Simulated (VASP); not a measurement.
OSZICAR of a VASP run on Pb:

### OSZICAR
```
       N       E                     dE             d eps       ncg     rms          rms(c)
DAV:   1    -0.336771701249E+03   -0.33677E+03   -0.86345E-03  2506   0.919E-01    0.474E-02
DAV:   2    -0.336770894366E+03    0.80688E-03   -0.27693E-03  2542   0.115E+00    0.182E-02
DAV:   3    -0.336771299444E+03   -0.40508E-03   -0.41267E-04  2264   0.259E-01    0.141E-02
DAV:   4    -0.336771350159E+03   -0.50716E-04   -0.10901E-04  2024   0.776E-02    0.952E-03
DAV:   5    -0.336771406839E+03   -0.56680E-04   -0.68278E-05  2464   0.763E-02    0.427E-03
DAV:   6    -0.336771374879E+03    0.31961E-04   -0.31765E-05  2608   0.844E-02    0.187E-03
DAV:   7    -0.336771408073E+03   -0.33195E-04   -0.16578E-05  2280   0.450E-02    0.193E-03
DAV:   8    -0.336771403103E+03    0.49702E-05   -0.11870E-05  1568   0.380E-02    0.815E-04
DAV:   9    -0.336771404752E+03   -0.16488E-05   -0.36715E-06  1420   0.162E-02    0.591E-04
DAV:  10    -0.336771412368E+03   -0.76157E-05   -0.32357E-06  1336   0.141E-02    0.706E-04
DAV:  11    -0.336771428040E+03   -0.15672E-04   -0.56685E-06  1360   0.185E-02    0.684E-04
DAV:  12    -0.336771429879E+03   -0.18395E-05   -0.10658E-06  1276   0.978E-03    0.335E-04
DAV:  13    -0.336771430059E+03   -0.17929E-06   -0.51284E-07  1210   0.736E-03
   1 F= -.33677143E+03 E0= -.33677222E+03  d E =0.236752E-02
```

Question: Which electronic solver shows in the log?

Answer: It is blocked Davidson (ALGO = Normal, or the opening steps of other solvers). The INCAR had ALGO = Normal.

Question: Can the final energy be trusted as converged?

Answer: Self-consistency was reached. It stopped with EDIFF = 1E-6, NELM = 100 (r2SCAN meta-GGA, plane waves, VASP's PBE PAW potentials (set 64)). This was a single-point run with the atoms held fixed, so the energy is that of an unrelaxed slab (largest force 0.36 eV/Å).

The cell is a thin slab with vacuum, built from Pb (fcc): (110) face.
